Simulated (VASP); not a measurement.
Calculation: PBE GGA, VASP's PBE PAW potentials (set 64) (plane waves; VASP).

A VASP calculation is set up with these files.

INCAR:
```
SYSTEM  =  ZrSe2
PREC  =  Accurate; ENCUT  =  400; LREAL  =  F
LASPH  =  T
EDIFF  =  1E-6; NELM  =  100; ALGO  =  Normal
LMAXMIX  =  4
ISMEAR  =  0; SIGMA  =  0.05
GGA  =  PE
IBRION  =  2; NSW  =  60; ISIF  =  3
EDIFFG  =  -0.01
LWAVE  =  F; LCHARG  =  F
```

### KPOINTS
```
Regular mesh
0
Gamma
  7 7 4
0 0 0
```

**POSCAR**
```
ZrSe2
1
    1.9009505806    -3.2925432215    -0.0000000000
    1.9009505806     3.2925432215     0.0000000000
   -0.0000000000     0.0000000000     6.6139232012
Zr Se
1 2
Direct
  0.0000000000   0.0000000000   0.0000000000
  0.3333330000   0.6666670000   0.2391158424
  0.6666670000   0.3333330000   0.7608841576
```

POTCAR, in this order: Zr_sv Se (PBE.64 set). Program: vasp_std.

Task: What will the output report for the number of irreducible k-points (NKPTS), number of bands (NBANDS), largest plane-wave count, number of space-group operations, FFT grid (NGX, NGY, NGZ)?

Result: 
| Property | Result |
|---|---|
| number of irreducible k-points (NKPTS) | 28 |
| number of bands (NBANDS) | 16 |
| largest plane-wave count | 1516 |
| number of space-group operations | 12 |
| FFT grid (NGX, NGY, NGZ) | 28 × 28 × 48 |

The compound is ZrSe2 in the 1T layered structure. This run relaxes it. Symmetry was kept, so distortions that lower it aren't found. The start is the result of an earlier pass.
